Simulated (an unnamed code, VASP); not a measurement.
# BAs: VASP beside the unnamed code

Aim: how closely do two programs agree when they are given the same cell, functional and k mesh? The cell is taken from a series of runs on this material, whose earlier steps may have relaxed, scaled, displaced or heated it; both programs get it as it stands.

Program: the unnamed code. Level of theory: plane waves, with VASP 6.6.1 beside it; PBE. Results are calculated unless marked as measured.

## Step 1: The starting structure

The cell holds 2 atoms: 1 B and 1 As. Its edges and angles: a = 3.384 Å, b = 3.410 Å, c = 23.800 Å, α = 90.0°, β = 90.0°, γ = 119.8°. Vacuum lies along c.

## Step 2: unnamed code: zone-centre phonons, PBE, pair 1

The unnamed code runs on its PAW soft_1 files.

Second derivatives magnify differences that forces hide, and they need a tight electronic threshold.

Contents of input.yaml:

```yaml
crystal:
  lattice:
    - [3.3844683208, 0.0, 0.0]
    - [-1.6922341604, 2.9603458995, 0.0]
    - [0.0, 0.0, 23.8]
  atoms:
    - { symbol: B, position: [0.3337270233, 0.6674540466, 0.4201680672] }
    - { symbol: As, position: [0.6662729767, 0.3325459534, 0.4201680672] }
  periodic: [true, true, false]
kpoints:
  mp_grid: { grid: [9, 9, 1] }
hamiltonian:
  xc: pbe
  pseudopotentials: { kind: paw, paw: { folder: soft_1 } }
scf:
  occupations: { method: fixed }
output:
  eigenvalues: true
phonons:
  method: dfpt
```

The run is started by

```console
$ dft run input.yaml --threads 4 --pin off --max-ram 16384MiB --backend cpu --events-out ev --progress --plain --runs-dir out
```

Numbers of over 12 decimals in the logs are rounded to 6 here.

What it wrote:

```text
Warning: crystal.symmetry: narrowed to the stabiliser of the run's FFT grids — unitary ops 4 → 2. A phonons.method: dfpt run fills in the rows of the dynamical matrix that it does not solve by its symmetry operations, which is exact only for operations that map its FFT grids onto themselves: filled in by any other, the frequencies could depend on the order in which like atoms are typed, or, by more than the grids' own error, on where the crystal sits among the grids' points. Excluded: 2 operations. The run can therefore solve more perturbations, solve them on more k-points, or both, and cost more. [rest of the remark cut]
Engine: dft, aarch64-unknown-linux-gnu
Pseudopotentials: kind: paw
Pseudopotential: B, paw, valence charge 3, recommended cutoff 420 eV (normal), soft_1/B.paw
Pseudopotential: As, paw, valence charge 15, recommended cutoff 420 eV (normal), soft_1/As.paw
Functional definition: PBE
  parameter kappa = 0.804
  parameter beta = 0.066725
  exchange = pbe_x(kappa = kappa, mu = beta*pi^2/3)
  correlation = pbe_c(beta = beta)
Crystal: 2 atoms, lattice volume = 238.457 Å³
Basis set: ecut = 420 eV, 4679 PW (Γ), exchange–correlation on 48×48×320 points (8 copies of the dense FFT grid, shifted against one another)
Bands: 13, of which v1, the nominal top of the filled ones, is band 9 counted from 1 (8 counted from 0)
Symmetry: 4 space group operations
k-points: 25 of 81 (irreducible under 2 space group operations, time reversal used)
Non-local potential: B, projectors of the file, l = 0: 2, l = 1: 2, l = 2: 1
Non-local potential: As, projectors of the file, l = 0: 2, l = 1: 2, l = 2: 3, l = 3: 1
PAW form: soft (Blöchl's): semilocal exchange-correlation on the pseudo side does not see the compensation charge
PAW one-centre angular grid: B, 110 points (default); XC on 64 Gauss nodes
PAW one-centre angular grid: As, 590 points (default); XC on 64 Gauss nodes
Initial density: superposition of atomic densities (neutral atoms: chi_scale 0, normalization atom)
Initial wavefunctions: pseudopotential atomic-orbital guess
Functional: x = pbe(κ = 0.804, μ = 0.219515), c = pbe(β = 0.066725)
SCF iter   1: F=—  HF=-5011.951524 eV  |F-HF|=—  |Δ(HF+E_count)|=         —  Δρ=2.57e-2  dr2=2.23e0  ethr=3.10e-3  ⟨swp⟩=5.9  Hψ=1903  notcnv=0  defer=44
preconditioner: auto → none  [insulator: Δε(μ)=0.149 eV  Ē_g=11.449 eV  n_scr=12 (ndim 8)  ℏωp=6.8 eV  f_vac=0.792  ε∞_Penn≈1.4]
SCF iter   2: F=—  HF=-5011.454008 eV  |F-HF|=—  |Δ(HF+E_count)|=   4.98e-1  Δρ=1.27e-2  dr2=4.40e-1  ethr=3.10e-3  ⟨swp⟩=4.2  Hψ=846  notcnv=0  defer=47
SCF iter   3: F=—  HF=-5011.349704 eV  |F-HF|=—  |Δ(HF+E_count)|=   1.04e-1  Δρ=5.08e-3  dr2=3.77e-2  ethr=2.45e-3  ⟨swp⟩=2.8  Hψ=582  notcnv=0  defer=48
SCF iter   4: F=—  HF=-5011.344657 eV  |F-HF|=—  |Δ(HF+E_count)|=   5.05e-3  Δρ=1.10e-3  dr2=1.81e-3  ethr=2.10e-4  ⟨swp⟩=3.7  Hψ=677  notcnv=0  defer=49
SCF iter   5: F=—  HF=-5011.344496 eV  |F-HF|=—  |Δ(HF+E_count)|=   1.60e-4  Δρ=2.07e-4  dr2=6.78e-5  ethr=1.01e-5  ⟨swp⟩=3.4  Hψ=721  notcnv=0  defer=50
SCF iter   6: F=—  HF=-5011.344510 eV  |F-HF|=—  |Δ(HF+E_count)|=   1.37e-5  Δρ=3.52e-5  dr2=2.07e-6  ethr=3.77e-7  ⟨swp⟩=3.1  Hψ=563  notcnv=0  defer=49
SCF iter   7: F=—  HF=-5011.344504 eV  |F-HF|=—  |Δ(HF+E_count)|=   6.16e-6  Δρ=1.34e-5  dr2=5.77e-7  ethr=1.15e-8  ⟨swp⟩=3.3  Hψ=590  notcnv=0  defer=48
SCF iter   8: F=—  HF=-5011.344503 eV  |F-HF|=—  |Δ(HF+E_count)|=   1.31e-7  Δρ=4.01e-6  dr2=5.18e-8  ethr=3.20e-9  ⟨swp⟩=2.1  Hψ=420  notcnv=0  defer=48
SCF iter   9: F=—  HF=-5011.344503 eV  |F-HF|=—  |Δ(HF+E_count)|=   1.43e-8  Δρ=6.63e-7  dr2=1.39e-9  ethr=2.88e-10  ⟨swp⟩=2.4  Hψ=463  notcnv=0  defer=48
SCF iter  10: F=-5011.344503 eV  HF=-5011.344503 eV  |F-HF|=0.00e0  |Δ(HF+E_count)|=  4.06e-10  Δρ=1.00e-7  dr2=2.21e-11  ethr=1.00e-12  ⟨swp⟩=17.8  Hψ=3184  notcnv=0
SCF 1 converged in 10 iterations: F = -5011.344503 eV  dr2 = 2.21e-11
  greatest PAW one-centre occupation: 0.999 electrons in one spin orbital (limit 2), on the As atom at site 1 (counted from 0), in its partial waves of l = 2
DFPT response loops at Γ: preconditioner auto → none (the input reference at scf.mixing.eps_inf says where Resta's filter doesn't serve); β = 0.50; Broyden in place of MSR1
SCF converged after 10 iterations
Free energy (F): -5011.344503 eV
Harris-Foulkes:  -5011.344503 eV  (|F-HF|=0.00e0)
Internal energy: -5011.344503 eV  (E = F + TS)
E sigma→0 (E₀):  -5011.344503 eV
Fermi energy:    -4.931758 eV
--- Per-component energies (eV) ---
  E_band       = -492.039801
  E_kinetic    = 143.575771
  E_local      = -17775.520867  (includes V_loc(G=0)·N_el)
  E_nonlocal   = -384.092265
  E_hartree    = 8874.902376
  E_xc         = -101.433381
  E_vxc        = -109.959349  (∫ρ·V_xc dr)
  E_paw        = -2092.214751  (= ΣΔE_a)
  E_vpaw       = -115.847907  (= ΣTr[D̂ρ^β])
  E_aug_tail   = 0.000001  (compensation charges beyond the density's cutoff)
  E_ewald      = 6323.438612
  E_smearing   = -0.000000  (= −TS)
  E_closure    = -0.000000  (closes the sum)
  Σ components = -5011.344503   (vs F -5011.344503, Δ=0.00e0)
--- Band table (eV; the first three rows and the last of 25) ---
  k-point 0: bands = [... 5 lower, -18.6711, -8.7853, -6.5254, -6.4287, -1.4200 (-1.4200°), -1.2075 (-1.2076°), -0.2613, -0.1875]
  k-point 1: bands = [... 5 lower, -18.5054, -8.5969, -7.5784, -6.7688, -1.1431 (-1.1431°), -0.9930 (-0.9931°), -0.0579, 0.2682]
  k-point 2: bands = [... 5 lower, -18.0203, -9.5510, -8.0422, -7.4495, -1.5494, -0.4299 (-0.4300°), 0.1081, 0.6254]
  k-point 24: bands = [... 5 lower, -16.8109, -11.7224, -9.5967, -6.6123, -2.2403, 0.1828, 1.1977, 1.7639]
  ° read free of the cell's end (the report's vacuum.weakly_bound_levels)
--- Phonons (Γ-DFPT): 6 representative perturbations + reference, on 25 of 81 k-points (Σ response iterations 25) ---
  ASR residual: 1.973e-4 → 0.000e0 eV/Å²; symmetrization residual: 2.107e-6 eV/Å²
  The last average, over the group as it would stand without the narrowing to the FFT grids, took up to 2.125e-7 eV/Å² of the zone centre's force constants
  ASR residual per site (eV/Å²): 1.92e-4 1.97e-4
  Γ frequencies (cm⁻¹): 0.00 0.00 0.00 189.00 787.03 792.99
  non-analytic LO–TO correction: not included (Born effective charges unavailable; polar crystals: no LO–TO splitting at Γ)
```

Run time: 11 s. Hardware: 4 threads of Arm Neoverse V2, shared host; peak memory 0.7 GiB.

Reading the cycles: dr2 is the Hartree energy of the density residual (eV), the measure of convergence; HF is the Harris–Foulkes estimate of the energy, which meets the free energy F at convergence.

(Continued in part 2 of 3.)

[Lines on the potential files, build, host, timing and source positions are cut from VASP's logs without a mark.]

[Logs are printed without paths, hosts, clocks, repeated set-up lines and the standing remarks that a program may print on its own settings, such as how far it seeks lower states.]

[Hosts, paths, dates, database ids (printed as entryN), source tags and the programs' standing remarks are cut or masked in the printed files.]

[VASP runs that did not converge can be left out without a line of their own.]
